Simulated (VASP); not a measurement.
All values below come from PBE GGA, VASP's PBE PAW potentials (set 64) (plane waves; VASP 6.6.1).

Input for VASP

**INCAR**
```
ALGO = Normal
DIPOL = 0.5 0.5 0.5
EDIFF = 1E-6
ENCUT = 450
GGA = PE
IDIPOL = 3
ISMEAR = 0
LASPH = .True.
LCHARG = .False.
LDIPOL = .True.
LMAXMIX = 4
LORBIT = 11
LREAL = Auto
LVHAR = .True.
LWAVE = .False.
NELM = 100
NELMIN = 4
PREC = Normal
SIGMA = 0.05
SYSTEM = ZnF2(110) slab
```

File POSCAR:
```
ZnF2(110) slab
1
    3.1862536171     0.0000000000     0.0000000000
    0.0000000000     6.7945878252     0.0000000000
    0.0000000000     0.0000000000    32.3199757989
F Zn
20 10
Direct
  0.0000000000   0.5000000000   0.2487695679
  1.0000000000   0.0000000000   0.3549323601
  0.5000000000   0.8162565943   0.2852781936
  0.5000000000   0.1837434057   0.2852781936
  0.0000000000   0.5000000000   0.3299784786
  1.0000000000   0.5000000000   0.4585002735
  0.5000000000   0.3026229321   0.3951133175
  0.5000000000   0.6973770679   0.3951133175
  0.0000000000   0.0000000000   0.4367243650
  0.0000000000   0.0000000000   0.5632756350
  0.5000000000   0.8045334542   0.5000000000
  0.5000000000   0.1954665458   0.5000000000
  0.0000000000   0.5000000000   0.5414997265
  1.0000000000   0.5000000000   0.6700215214
  0.5000000000   0.3026229321   0.6048866825
  0.5000000000   0.6973770679   0.6048866825
  0.0000000000   0.0000000000   0.6450676399
  0.5000000000   0.8162565943   0.7147218064
  0.5000000000   0.1837434057   0.7147218064
  1.0000000000   0.5000000000   0.7512304321
  1.0000000000   0.0000000000   0.2929551039
  0.5000000000   0.5000000000   0.2842019451
  0.0000000000   0.5000000000   0.3933439521
  0.5000000000   0.0000000000   0.3967560507
  0.0000000000   0.0000000000   0.5000000000
  0.5000000000   0.5000000000   0.5000000000
  0.0000000000   0.5000000000   0.6066560479
  0.5000000000   0.0000000000   0.6032439493
  0.0000000000   0.0000000000   0.7070448961
  0.5000000000   0.5000000000   0.7157980549
```

### KPOINTS
```
Automatic mesh
0
Gamma
6 3 1
0 0 0
```

POTCAR, in this order: F Zn (PBE.64 set). Program: vasp_std. Read from the step before: WAVECAR.

### Question
What does the run give for the energy per atom (σ→0)?

### Answer

| Property | Result |
|---|---|
| energy per atom (σ→0) | -3.841 eV/atom |

**OSZICAR**
```
       N       E                     dE             d eps       ncg     rms          rms(c)
DAV:   1    -0.115232914622E+03   -0.11523E+03   -0.79411E-05  3416   0.872E-02    0.108E-02
DAV:   2    -0.115232914167E+03    0.45494E-06   -0.32960E-05  3016   0.498E-02    0.625E-03
DAV:   3    -0.115232913898E+03    0.26861E-06   -0.81882E-06  3140   0.175E-02    0.286E-03
DAV:   4    -0.115232913844E+03    0.54592E-07   -0.14538E-06  2028   0.917E-03
   1 F= -.11523291E+03 E0= -.11523291E+03  d E =-.876480E-22
```

The cell is a thin slab with vacuum, built from ZnF2 (rutile): (110) face.
